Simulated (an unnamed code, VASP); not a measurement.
# Ga4Si5O16: VASP beside the unnamed code, part 3 of 3

Wanted: the spread between two codes on one cell, functional and k mesh. Of the first pair: The structure shown is the start of the unnamed-code relaxation below; VASP solves that cell, so the two are compared at the walk's first step.

VASP 6.6.1 and the unnamed code.

So far. Step 3 (VASP: single point, PBE, start cell, pair 1): The run ends at a pressure of 12.79 GPa, with forces up to 3.6 eV/Å.

## 6. VASP: single point, PBE, relaxed cell, pair 2

Level of this step: PBE; plane waves and PAW (Si, Ga_d, O) (VASP).

The same cell, functional, mesh and smearing now go to VASP, with its own data sets.

INCAR reads:

```
SYSTEM = Ga4Si5O16
PREC = Accurate
ENCUT = 600
EDIFF = 1E-06
NELM = 120
ISMEAR = -1
SIGMA = 0.05
LREAL = .FALSE.
ALGO = Normal
GGA = PE
NBANDS = 104
LORBIT = 11
LWAVE = .FALSE.
LCHARG = .FALSE.
ISIF = 2
LASPH = .TRUE.
GGA_COMPAT = .FALSE.
EFERMI = MIDGAP
KPAR = 4
```

POSCAR reads:

```
Ga4Si5O16
1.0
    7.3459314981     -0.1474563601     -0.1285757400
   -0.1474563601      7.4179572195     -0.0062320817
   -0.1285757400     -0.0062320817      6.7671835972
Si Ga O
5 4 16
Direct
    0.9358635118      0.5019013054      0.7553886237
    0.3706196142      0.0547833448      0.8918156959
    0.8107427211      0.1803537318      0.4443419924
    0.2423955909      0.7612309447      0.5760681521
    0.0873994345      0.9717851534      0.2048115748
    0.7212015324      0.8058113686      0.9963238406
    0.7276448226      0.4588952392      0.1362848558
    0.6823212357      0.7710256400      0.5012732342
    0.4051288345      0.4840275224      0.7738384774
    0.8738978821      0.3361160237      0.6105998400
    0.3711419433      0.2483173691      0.7790304382
    0.7000892651      0.0105358714      0.5370168381
    0.1542040669      0.8084405658      0.3631283535
    0.5533470621      0.5762309842      0.9709739280
    0.5711850203      0.9826066484      0.9330468209
    0.6696414563      0.2725893910      0.2878280875
    0.1514878445      0.5752384619      0.6944031663
    0.9326890238      0.4486906258      0.9849799180
    0.7438040017      0.6881223005      0.2617257280
    0.4441915761      0.6631802131      0.5624914151
    0.2518672931      0.9222226577      0.7327139350
    0.8133202360      0.6805644418      0.7169148633
    0.0002451474      0.1235082858      0.3444930187
    0.2677961724      0.0599148900      0.1026114900
    0.9549707114      0.8956860195      0.0285597125
```

KPOINTS reads:

```
Automatic mesh
0
Gamma
2 2 2
0 0 0
```

PAW data sets: Si, Ga_d and O (PBE family, release 64).

Started as:

```bash
$ mpirun -np 4 vasp_std
```

Log:

```text
[banner, memory and clock lines left out]
running    4 mpi-ranks, on    1 nodes
[...]
[... a notice as in an earlier step ...]

 LDA part: xc-table for (Slater+PW92), standard interpolation
 POSCAR, INCAR and KPOINTS ok, starting setup
[...]
entering main loop
       N       E                     dE             d eps       ncg     rms          rms(c)
DAV:   1     0.262948303963E+04    0.26295E+04   -0.78879E+04  2024   0.225E+03
DAV:   2     0.440812874671E+03   -0.21887E+04   -0.20237E+04  1904   0.731E+02
DAV:   3    -0.143177968120E+03   -0.58399E+03   -0.56496E+03  2024   0.265E+02
DAV:   4    -0.199957271041E+03   -0.56779E+02   -0.56204E+02  2184   0.918E+01
[...]
DAV:  15    -0.174975918614E+03    0.10243E-04   -0.97348E-05  2416   0.971E-02    0.971E-03
DAV:  16    -0.174975918788E+03   -0.17433E-06   -0.52038E-05  2256   0.397E-02    0.653E-03
DAV:  17    -0.174975918217E+03    0.57139E-06   -0.44300E-06  1624   0.234E-02
   1 F= -.17497592E+03 E0= -.17497592E+03  d E =-.456294E-13
```

Hardware: 4 MPI ranks of Intel Xeon Platinum 8259CL at 2.50GHz (Skylake/Cascade Lake), shared host.

OUTCAR, selected parts (step 6):

```text
  Total       -0.0590936     -0.0317064     -0.0764007     -0.1326345     -0.1111407      0.0759604
  in kB       -0.2569391     -0.1378595     -0.3321904     -0.5766952     -0.4832402      0.3302762
  external PRESSURE =      -0.2423296 kB  Pullay stress =       0.0000000 kB

 POSITION                                       TOTAL-FORCE (eV/Angst)
 -----------------------------------------------------------------------------------
      6.70366      3.58038      4.98840         0.029263     -0.026527     -0.040869
      2.59980      0.34617      5.98709        -0.025015      0.030319     -0.012659
      5.87193      1.21554      2.90158         0.025691      0.041117      0.051611
      1.59430      5.60745      3.86245        -0.020719     -0.031478     -0.002189
      0.47240      7.19450      1.36870         0.040563      0.014665      0.040553
      5.05097      5.86492      6.64456         0.000708      0.029060     -0.031177
      5.26004      3.29592      0.82585         0.005255     -0.052709      0.023887
      4.83414      5.61570      3.29967        -0.005240      0.017582      0.001199
      2.80518      3.52593      5.18160         0.006404     -0.061216      0.004503
      6.29152      2.36063      4.01758         0.003968     -0.018008     -0.022162
      2.58960      1.78243      5.22257        -0.000554      0.013996      0.003923
      5.07221     -0.02842      3.54401        -0.009312     -0.021261      0.008658
      0.96687      5.97198      2.43249        -0.012003      0.038230     -0.024120
      3.85504      4.18681      6.49602        -0.026037      0.019743     -0.002602
[...]
-----------------------------------------------------------------------------------
    total drift:                                0.002070     -0.000750      0.002175

  FREE ENERGIE OF THE ION-ELECTRON SYSTEM (eV)
  ---------------------------------------------------
  free  energy   TOTEN  =      -174.9759182165 eV

  energy  without entropy=     -174.9759182165  energy(sigma->0) =     -174.97591822

[... 1 part as in an earlier step ...]

[... 2 further parts left out ...]
[key lines of the parts left out:]
E-fermi :   2.0646
```

The run ends at a pressure of -0.02 GPa, with forces up to 0.071 eV/Å.

## 7. Comparison

What differs besides the data sets and the points named for the pairs above, as far as they apply: the cutoff is 420 eV in the unnamed code and 600 eV in VASP; the unnamed code's pressure holds a Pulay correction, VASP's none. Total energies have different zeros and are not compared.

Compared:

```tsv
quantity	unnamed code	VASP	difference
pressure (GPa)	0.02	-0.02	+0.04
gap on the k mesh (eV)	3.200	3.174	+0.026
```

Forces on 7 of the 25 atoms, those with the largest forces and the largest differences (eV/Å; atoms numbered as in POSCAR):

```tsv
atom	unnamed code x, y, z	VASP x, y, z
Si1	-0.008, -0.007, 0.008	0.029, -0.027, -0.041
Si3	-0.006, 0.012, 0.004	0.026, 0.041, 0.052
Si5	-0.007, 0.011, 0.004	0.041, 0.015, 0.041
Ga7	0.002, -0.010, 0.004	0.005, -0.053, 0.024
Ga9	0.006, 0.005, -0.002	0.006, -0.061, 0.005
O13	0.000, 0.007, 0.000	-0.012, 0.038, -0.024
O18	0.002, -0.001, -0.008	0.014, -0.014, 0.038
```

The forces differ by 23 meV/Å r.m.s., where the r.m.s. force is 0.007 eV/Å in the unnamed code and 0.022 eV/Å in VASP: the atoms lie near their places of rest in the unnamed code, so a percentage would say little (all taken over all components). A gap on the mesh is an upper bound, since the band edges may lie between its points.

## 8. Results

| Property | Result |
| --- | --- |
| r.m.s. force difference (single point, PBE, start cell, pair 1) | 3.5 % of the r.m.s. force |
| r.m.s. force difference (single point, PBE, relaxed cell, pair 2) | 23 meV/Å |

What this shows: The r.m.s. force difference is 23 meV/Å (single point, PBE, relaxed cell, pair 2), beyond the 12 meV/Å picked in this series as the mark of a large difference. What causes the difference of the single point, PBE, start cell, pair 1 pair stays open here. What causes the difference of the single point, PBE, relaxed cell, pair 2 pair stays open here. How closely two codes agree says nothing of how well the functional describes the real material.

[Lines on the potential files, build, host, timing and source positions are cut from VASP's logs without a mark.]

[Logs are printed without paths, hosts, clocks, repeated set-up lines and the standing remarks that a program may print on its own settings, such as how far it seeks lower states.]

[Hosts, paths, dates, database ids (printed as entryN), source tags and the programs' standing remarks are cut or masked in the printed files.]

[VASP runs that did not converge can be left out without a line of their own.]
